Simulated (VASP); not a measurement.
Computed with LDA (Ceperley-Alder, Perdew-Zunger), VASP's LDA PAW potentials (set 64) (plane waves; VASP 6.6.1).

The input files of a VASP run:

### POSCAR
```
CdI2
1.0
  4.2422980000   0.0000000000   0.0000000000
 -2.1211490000   3.6739390000   0.0000000000
  0.0000000000   0.0000000000  57.6523040000
Cd I
8 16
Cart
  0.0000000000   0.0000000000  28.8261520000
  0.0000000000   0.0000000000  43.2392280000
  0.0000000000   0.0000000000  14.4130760000
 -0.0000021211   2.4492938913  21.6196140000
  2.1211511211   1.2246451087  36.0326900000
  0.0000000000   0.0000000000   0.0000000000
 -0.0000021211   2.4492938913   7.2065380000
  2.1211511211   1.2246451087  50.4457660000
  0.0000000000   0.0000000000  34.3261818016
  0.0000000000   0.0000000000  23.3261221984
  2.1211511211   1.2246451087  55.9515610320
 -0.0000021211   2.4492938913   1.7007429680
  2.1211511211   1.2246451087  19.9131058016
 -0.0000021211   2.4492938913  37.7391981984
  0.0000000000   0.0000000000   8.9130461984
  0.0000000000   0.0000000000  48.7392578016
 -0.0000021211   2.4492938913  44.9399709680
  2.1211511211   1.2246451087  12.7123330320
 -0.0000021211   2.4492938913  30.5268949680
  2.1211511211   1.2246451087  27.1254090320
 -0.0000021211   2.4492938913  52.1522741984
  2.1211511211   1.2246451087   5.5000298016
  2.1211511211   1.2246451087  41.5384850320
 -0.0000021211   2.4492938913  16.1138189680
```

### INCAR
```
LREAL = Auto   # projection in real space or not
ENCUT = 420   # plane-wave cut-off (eV)
ISIF = 2   # forces and stress, cell fixed
SYSTEM = CdI2
LASPH = .True.
ISMEAR = 0   # Gaussian
LWAVE = .False.
SIGMA = 0.01   # width (eV)
LCHARG = .False.
EDIFF = 1E-09   # SCF stop (eV)
LMAXMIX = 4
ALGO = Normal
NELM = 100   # most electronic steps
PREC = Accurate
```

### KPOINTS
```
Automatic mesh
0
Gamma
5 5 2
0 0 0
```

POTCAR, in this order: Cd I (LDA.64 set). Program: vasp_std.

The resulting files:

**OUTCAR**
```
 ion  position               nearest neighbor table
   1  0.000  0.000  0.500-  19 2.98  20 2.98  20 2.98  19 2.98  20 2.98  19 2.98
   2  0.000  0.000  0.750-  17 2.98  23 2.98  23 2.98  17 2.98  23 2.98  17 2.98
   3  0.000  0.000  0.250-  18 2.98  24 2.98  18 2.98  24 2.98  18 2.98  24 2.98
   4  0.333  0.667  0.375-  10 2.99  13 2.99  13 2.99  10 2.99  10 2.99  13 2.99
   5  0.667  0.333  0.625-   9 2.99  14 2.99  14 2.99   9 2.99   9 2.99  14 2.99
   6  0.000  0.000  0.000-  11 2.98  12 2.98  11 2.98  12 2.98  11 2.98  12 2.98
   7  0.333  0.667  0.125-  15 2.99  22 2.99  22 2.99  15 2.99  15 2.99  22 2.99
   8  0.667  0.333  0.875-  16 2.99  21 2.99  21 2.99  16 2.99  16 2.99  21 2.99
   9  0.000  0.000  0.595-   5 2.99   5 2.99   5 2.99
  10  0.000  0.000  0.405-   4 2.99   4 2.99   4 2.99
  11  0.667  0.333  0.971-   6 2.98   6 2.98   6 2.98
  12  0.333  0.667  0.029-   6 2.98   6 2.98   6 2.98
  13  0.667  0.333  0.345-   4 2.99   4 2.99   4 2.99
  14  0.333  0.667  0.655-   5 2.99   5 2.99   5 2.99
  15  0.000  0.000  0.155-   7 2.99   7 2.99   7 2.99
  16  0.000  0.000  0.845-   8 2.99   8 2.99   8 2.99
  17  0.333  0.667  0.779-   2 2.98   2 2.98   2 2.98
  18  0.667  0.333  0.221-   3 2.98   3 2.98   3 2.98
  19  0.333  0.667  0.529-   1 2.98   1 2.98   1 2.98
  20  0.667  0.333  0.471-   1 2.98   1 2.98   1 2.98
  21  0.333  0.667  0.905-   8 2.99   8 2.99   8 2.99
  22  0.667  0.333  0.095-   7 2.99   7 2.99   7 2.99
  23  0.667  0.333  0.721-   2 2.98   2 2.98   2 2.98
  24  0.333  0.667  0.279-   3 2.98   3 2.98   3 2.98
...
```

**OSZICAR**
```
       N       E                     dE             d eps       ncg     rms          rms(c)
DAV:   1     0.130508225057E+04    0.13051E+04   -0.78698E+04  2488   0.121E+03
DAV:   2     0.485341856965E+02   -0.12565E+04   -0.12224E+04  3008   0.290E+02
DAV:   3    -0.569440617547E+02   -0.10548E+03   -0.10462E+03  2828   0.835E+01
DAV:   4    -0.595184040245E+02   -0.25743E+01   -0.25704E+01  2844   0.126E+01
DAV:   5    -0.595672243158E+02   -0.48820E-01   -0.48806E-01  2828   0.190E+00    0.192E+01
DAV:   6    -0.571915897543E+02    0.23756E+01   -0.48181E+00  2752   0.993E+00    0.161E+01
DAV:   7    -0.570348704929E+02    0.15672E+00   -0.30579E+00  2616   0.462E+00    0.231E+00
DAV:   8    -0.569311100458E+02    0.10376E+00   -0.64042E-01  2592   0.341E+00    0.228E+00
DAV:   9    -0.569292674822E+02    0.18426E-02   -0.48460E-02  2680   0.708E-01    0.582E-01
DAV:  10    -0.569280295604E+02    0.12379E-02   -0.62549E-03  2676   0.248E-01    0.151E-01
DAV:  11    -0.569280885256E+02   -0.58965E-04   -0.66596E-04  2696   0.723E-02    0.106E-01
DAV:  12    -0.569280894910E+02   -0.96537E-06   -0.27692E-05  2816   0.171E-02    0.688E-02
DAV:  13    -0.569280922507E+02   -0.27597E-05   -0.64174E-06  2672   0.802E-03    0.125E-02
DAV:  14    -0.569280918979E+02    0.35273E-06   -0.21754E-06  2640   0.599E-03    0.654E-03
DAV:  15    -0.569280919473E+02   -0.49327E-07   -0.19974E-07  2696   0.114E-03    0.477E-03
DAV:  16    -0.569280919578E+02   -0.10510E-07   -0.44163E-08  2784   0.768E-04    0.276E-03
DAV:  17    -0.569280919677E+02   -0.99244E-08   -0.24030E-08  2728   0.674E-04    0.101E-03
DAV:  18    -0.569280919675E+02    0.24556E-09   -0.91066E-09  2376   0.221E-04
   1 F= -.56928092E+02 E0= -.56928092E+02  d E =-.402296E-47
```

**OUTCAR**
```
------------------------ aborting loop because EDIFF is reached ----------------------------------------
  FORCE on cell =-STRESS in cart. coord.  units (eV):
  Direction    XX          YY          ZZ          XY          YZ          ZX
  --------------------------------------------------------------------------------------
  Total       -9.5265237     -9.5265297     -9.7006118     -0.0000000      0.0000000      0.0000000
  in kB      -16.9861617    -16.9861724    -17.2965675     -0.0000000      0.0000000      0.0000000
  external PRESSURE =     -17.0896339 kB  Pullay stress =       0.0000000 kB
  volume of cell :      898.57
      direct lattice vectors                 reciprocal lattice vectors
     4.242298000  0.000000000  0.000000000     0.235721300  0.136093713  0.000000000
    -2.121149000  3.673939000  0.000000000     0.000000000  0.272187426  0.000000000
     0.000000000  0.000000000 57.652304000     0.000000000  0.000000000  0.017345361
  FREE ENERGIE OF THE ION-ELECTRON SYSTEM (eV)
  ---------------------------------------------------
  free  energy   TOTEN  =       -56.9280919675 eV

  energy  without entropy=      -56.9280919675  energy(sigma->0) =      -56.92809197
```
(Selected blocks of OUTCAR.)

File OUTCAR:
```
 val. band max:        1.4252846814   @ k =   0.0000   0.0000   0.0000

 cond. band min:       3.7317536139   @ k =   0.0000   0.0000   0.0000


 Fermi energy:         1.5257413483

 k-point     1 :       0.0000    0.0000    0.0000
  band No.  band energies     occupation
      1     -10.6955      2.00000
      2     -10.6837      2.00000
      3     -10.6831      2.00000
      4     -10.6593      2.00000
      5     -10.6487      2.00000
      6     -10.6202      2.00000
      7     -10.6197      2.00000
      8     -10.6034      2.00000
      9     -10.1791      2.00000
     10     -10.1585      2.00000
     11     -10.1581      2.00000
     12     -10.1159      2.00000
     13     -10.1135      2.00000
     14     -10.0759      2.00000
     15     -10.0754      2.00000
     16     -10.0596      2.00000
     17      -6.1654      2.00000
     18      -6.1654      2.00000
     19      -6.1597      2.00000
     20      -6.1597      2.00000
     21      -6.1597      2.00000
     22      -6.1597      2.00000
     23      -6.1568      2.00000
     24      -6.1568      2.00000
     25      -6.1568      2.00000
     26      -6.1568      2.00000
     27      -6.1540      2.00000
     28      -6.1540      2.00000
     29      -6.1516      2.00000
     30      -6.1516      2.00000
     31      -6.1516      2.00000
     32      -6.1516      2.00000
     33      -6.0384      2.00000
     34      -6.0335      2.00000
     35      -6.0331      2.00000
     36      -6.0295      2.00000
     37      -6.0292      2.00000
     38      -6.0278      2.00000
     39      -6.0249      2.00000
     40      -6.0229      2.00000
     41      -5.9559      2.00000
     42      -5.9559      2.00000
     43      -5.9502      2.00000
     44      -5.9502      2.00000
     45      -5.9502      2.00000
     46      -5.9502      2.00000
     47      -5.9500      2.00000
     48      -5.9500      2.00000
     49      -5.9500      2.00000
     50      -5.9500      2.00000
     51      -5.9448      2.00000
...
```

Unless said otherwise, spin-orbit coupling is left out, though it shifts the bands of the heavy elements here.

The structure comes from a computed database's CdI2 entry; how it stands against other phases isn't given here. The cell was not relaxed at this level. The run is one of a series of settings (EDIFF = 1E-09, ENCUT = 420, KPOINTS 5×5×2 Γ-centred mesh against the base run), some of them coarse on purpose.
